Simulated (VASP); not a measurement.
All values below come from RPBE GGA, VASP's PBE PAW potentials (set 64) (plane waves; VASP 6.6.1).

A VASP calculation is set up with these files.

**POSCAR**
```
MgF2
1.0
  4.7456290506   0.0000000000   0.0000000000
  0.0000000000   4.7456290506   0.0000000000
  0.0000000000   0.0000000000   3.1281307148
Mg F
2 4
Cartesian
  0.0000000000   0.0000000000   0.0000000000
  2.3728145253   2.3728145253   1.5640653574
  1.4385626603   1.4385626603   0.0000000000
  3.8113771856   0.9342518650   1.5640653574
  0.9342518650   3.8113771856   1.5640653574
  3.3070663903   3.3070663903   0.0000000000
```

**KPOINTS**
```
Automatic mesh
0
Gamma
4 4 6
0 0 0
```

### INCAR
```
! general
SYSTEM  =  MgF2
PREC    =  Accurate
ENCUT   =  520   ! plane-wave cut-off (eV)
LREAL   =  .FALSE.   ! projection in real space or not
LASPH   =  .TRUE.

! electronic loop
EDIFF   =  1E-6   ! SCF stop (eV)
NELM    =  100
ALGO    =  Normal

! smearing
ISMEAR  =  0   ! Gaussian
SIGMA   =  0.05

! functional
GGA     =  RP

! ions
IBRION  =  2   ! conjugate gradients
NSW     =  60
ISIF    =  3   ! ions, shape and volume
EDIFFG  =  -0.02

! output
LWAVE   =  .FALSE.
LCHARG  =  .FALSE.
```

POTCAR, in this order: Mg F (PBE.64 set). Program: vasp_std.

Question: What does the run give for the energy per atom (σ→0), volume per atom, band gap (on the k-mesh)?

Answer: 
- energy per atom (σ→0) = -5.007 eV/atom
- band gap (on the k-mesh) = 6.85 eV
- volume per atom = 11.81 Å³/atom

File OSZICAR:
```
...
   5 F= -.30044394E+02 E0= -.30044394E+02  d E =-.105494E-02
       N       E                     dE             d eps       ncg     rms          rms(c)
DAV:   1    -0.300449137266E+02   -0.52025E-03   -0.72558E-02   960   0.251E+00    0.173E-01
DAV:   2    -0.300445871734E+02    0.32655E-03   -0.23984E-03  1048   0.420E-01    0.544E-02
DAV:   3    -0.300445516510E+02    0.35522E-04   -0.51059E-05  1036   0.655E-02    0.252E-02
DAV:   4    -0.300445409451E+02    0.10706E-04   -0.16715E-05  1080   0.458E-02    0.453E-03
DAV:   5    -0.300445412049E+02   -0.25983E-06   -0.27202E-06   856   0.135E-02
   6 F= -.30044541E+02 E0= -.30044541E+02  d E =-.147287E-03
```

The compound is MgF2 in the rutile structure. This run relaxes it. Symmetry was kept, so distortions that lower it aren't found. The start is the result of an earlier pass.
